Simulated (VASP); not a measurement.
These are PBE GGA, VASP's PBE PAW potentials (set 64) (plane waves; VASP 6.6.1) values and carry that method's errors.

VASP ran on this input.

POSCAR:
```
NaCl
1
    0.0000000000     2.7471250000     2.7471250000
    2.7471250000     0.0000000000     2.7471250000
    2.7471250000     2.7471250000     0.0000000000
Na Cl
1 1
Direct
  0.0000000000   0.0000000000   0.0000000000
  0.5000000000   0.5000000000   0.5000000000
```

INCAR:
```
! general
SYSTEM=NaCl
PREC  =Accurate
ENCUT =300   ! plane-wave cut-off (eV)
LREAL =.FALSE.   ! projection in real space or not
LASPH =.TRUE.   ! aspherical one-centre terms

! electronic loop
EDIFF =1E-6   ! SCF stop (eV)
NELM  =100   ! most electronic steps
ALGO  =Normal

! smearing
ISMEAR=0
SIGMA =0.01

! functional
GGA   =PE   ! PBE

! ions
ISIF  =2

! output
LWAVE =.FALSE.
LCHARG=.FALSE.
```

KPOINTS:
```
Automatic mesh
0
Gamma
7 7 7
0 0 0
```

POTCAR, in this order: Na_pv Cl (PBE.64 set). Program: vasp_std.

What VASP printed:

**OSZICAR**
```
       N       E                     dE             d eps       ncg     rms          rms(c)
DAV:   1     0.688036846180E+02    0.68804E+02   -0.56957E+03   478   0.878E+02
DAV:   2    -0.171707048994E+01   -0.70521E+02   -0.66363E+02   499   0.228E+02
DAV:   3    -0.683579577832E+01   -0.51187E+01   -0.50992E+01   536   0.647E+01
DAV:   4    -0.691717039955E+01   -0.81375E-01   -0.81337E-01   497   0.895E+00
DAV:   5    -0.691904614160E+01   -0.18757E-02   -0.18756E-02   560   0.132E+00    0.223E+00
DAV:   6    -0.674051317916E+01    0.17853E+00   -0.34996E-01   520   0.410E+00    0.171E+00
DAV:   7    -0.672867819109E+01    0.11835E-01   -0.89019E-02   497   0.208E+00    0.112E+00
DAV:   8    -0.673361296154E+01   -0.49348E-02   -0.81477E-03   458   0.995E-01    0.220E-01
DAV:   9    -0.673356503922E+01    0.47922E-04   -0.15783E-04   556   0.126E-01    0.107E-01
DAV:  10    -0.673366999045E+01   -0.10495E-03   -0.20458E-04   461   0.150E-01    0.295E-02
DAV:  11    -0.673366667116E+01    0.33193E-05   -0.14948E-05   506   0.466E-02    0.168E-03
DAV:  12    -0.673366738021E+01   -0.70905E-06   -0.73032E-07   472   0.889E-03
   1 F= -.67336674E+01 E0= -.67336674E+01  d E =-.196310-101
```

OUTCAR:
```
------------------------ aborting loop because EDIFF is reached ----------------------------------------
  FORCE on cell =-STRESS in cart. coord.  units (eV):
  Direction    XX          YY          ZZ          XY          YZ          ZX
  --------------------------------------------------------------------------------------
  Total        0.7853135      0.7853135      0.7853135     -0.0000000     -0.0000000     -0.0000000
  in kB       30.3450883     30.3450883     30.3450883     -0.0000000     -0.0000000     -0.0000000
  external PRESSURE =      30.3450883 kB  Pullay stress =       0.0000000 kB
  volume of cell :       41.46
      direct lattice vectors                 reciprocal lattice vectors
     0.000000000  2.747125000  2.747125000    -0.182008463  0.182008463  0.182008463
     2.747125000  0.000000000  2.747125000     0.182008463 -0.182008463  0.182008463
     2.747125000  2.747125000  0.000000000     0.182008463  0.182008463 -0.182008463
  FREE ENERGIE OF THE ION-ELECTRON SYSTEM (eV)
  ---------------------------------------------------
  free  energy   TOTEN  =        -6.7336673802 eV

  energy  without entropy=       -6.7336673802  energy(sigma->0) =       -6.73366738
```
(Selected blocks of OUTCAR.)

At this cut-off the stress carries a Pulay error, which pulls relaxed volumes low.

The structure comes from a computed database's NaCl entry; how it stands against other phases isn't given here. The cell was not relaxed at this level.
